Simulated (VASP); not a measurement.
Data:

```xyz
3
Lattice="0.0000 2.8548 2.8548 2.8548 0.0000 2.8548 2.8548 2.8548 0.0000" Properties=species:S:1:pos:R:3 pbc="T T T"
Li     1.4274     1.4274     1.4274
Li     4.2823     4.2823     4.2823
S      2.8548     2.8548     0.0000
```

Computed with PBE GGA, VASP's PBE PAW potentials (set 64) (plane waves; VASP 6.6.1). Numerical set-up: 600 eV cut-off, 10×10×10 Γ-centred mesh, Gaussian smearing of 0.050 eV, potentials Li_sv S.

Each row applies one change to this cell, which was relaxed at other settings and keeps the small stress of the first row; at a fixed cut-off the stress holds a Pulay part, so it need not integrate to ΔE exactly. Stress is in GPa, positive when the cell is compressed; gaps are those on the k-mesh, and 0.00 means metallic.

| change | ΔE (meV/atom) | σxx | σyy | σzz | largest shear component, with its sign (GPa) | largest force (eV/Å) | gap (eV) |
|---|---|---|---|---|---|---|---|
| none | 0.0 | -0.21 | -0.21 | -0.21 | 0.00 | 0.000 | 3.39 |
| shear strain γ_xy = +0.5 % with the ions relaxed | 0.0 | -0.21 | -0.21 | -0.21 | -0.17 | 0.004 | 3.39 |
| shear strain γ_xy = -0.5 % with the ions relaxed | 0.0 | -0.21 | -0.21 | -0.21 | 0.17 | 0.004 | 3.39 |
| shear strain γ_xy = +1.0 % with the ions relaxed | 0.2 | -0.20 | -0.20 | -0.20 | -0.34 | 0.003 | 3.38 |
| shear strain γ_xy = -1.0 % with the ions relaxed | 0.2 | -0.20 | -0.20 | -0.20 | 0.34 | 0.003 | 3.38 |
| shear strain γ_xy = +1.5 % with the ions relaxed | 0.4 | -0.20 | -0.20 | -0.20 | -0.50 | 0.000 | 3.36 |
| shear strain γ_xy = -1.5 % with the ions relaxed | 0.4 | -0.20 | -0.20 | -0.20 | 0.50 | 0.000 | 3.36 |
| shear strain γ_xy = +2.0 % with the ions relaxed | 0.6 | -0.19 | -0.19 | -0.20 | -0.66 | 0.000 | 3.35 |
| shear strain γ_xy = -2.0 % with the ions relaxed | 0.6 | -0.19 | -0.19 | -0.20 | 0.66 | 0.000 | 3.35 |
| shear strain γ_xy = +2.5 % with the ions relaxed | 1.0 | -0.19 | -0.19 | -0.19 | -0.83 | 0.000 | 3.34 |
| shear strain γ_xy = -2.5 % with the ions relaxed | 1.0 | -0.19 | -0.19 | -0.19 | 0.83 | 0.000 | 3.34 |
| shear strain γ_xy = +3.0 % with the ions relaxed | 1.4 | -0.18 | -0.18 | -0.18 | -1.00 | 0.000 | 3.33 |
| shear strain γ_xy = -3.0 % with the ions relaxed | 1.4 | -0.18 | -0.18 | -0.18 | 1.00 | 0.000 | 3.33 |

Failed runs are left out, and for metals the shear rows, which the mesh's noise covers.

The compound is Li2S in the antifluorite structure.
